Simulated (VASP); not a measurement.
Energy against volume of ZrN (rock salt). Computed with AM05 GGA, VASP's PBE PAW potentials (set 64) (plane waves; VASP). Run with 520 eV cut-off, 14×14×14 Γ-centred mesh, first-order Methfessel-Paxton smearing of 0.10 eV, potentials Zr_sv N.

```csv
V (Å³/atom),E (eV/atom)
11.418,-10.51341
11.771,-10.52331
12.124,-10.51543
12.477,-10.49237
```

Q: Fit these four points and predict the energy of the run at 11.065 Å³/atom.

A: A cubic in V^(−2/3), the third-order Birch-Murnaghan form, passes through the four points with V0 = 11.78 Å³/atom and B0 = 267 GPa, and gives -10.4826 eV/atom there. The run gave -10.4826 eV/atom, +0.0 meV/atom from the fit; all five points give B0 = 267 GPa.

The compound is ZrN in the rock salt structure. It was relaxed first.
